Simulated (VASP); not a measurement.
Input:

```
FePt
1.0
    2.72794     0.00000     0.00000
    0.00000     2.72794     0.00000
    0.00000     0.00000     3.75704
Fe Pt
1 1
Direct
  0.00000   0.00000   0.00000
  0.50000   0.50916   0.50000
```
Starting moments (μB, in the order of the record's atoms Fe Pt): 2.9 0.3.

Calculation: PBE GGA, VASP's PBE PAW potentials (set 64) (plane waves; VASP). Numerical set-up: 480 eV cut-off, 12×12×10 Γ-centred mesh, first-order Methfessel-Paxton smearing of 0.10 eV, potentials Fe Pt.

### Question
Give the force on each atom (eV/Å).

### Answer

| atom | Fx | Fy | Fz |
|---|---|---|---|
| Fe1 | 0.000 | 0.097 | 0.000 |
| Pt2 | 0.000 | -0.097 | 0.000 |

### Question
Give the stress tensor in GPa (positive for a compressed cell).

### Answer

```
0.41  0.00  0.00
0.00  0.40  0.00
0.00  0.00  0.17
```
The pressure is its mean diagonal, 0.33 GPa.

The compound is FePt in the L1_0 structure. This cell was strained or had an atom moved on purpose.
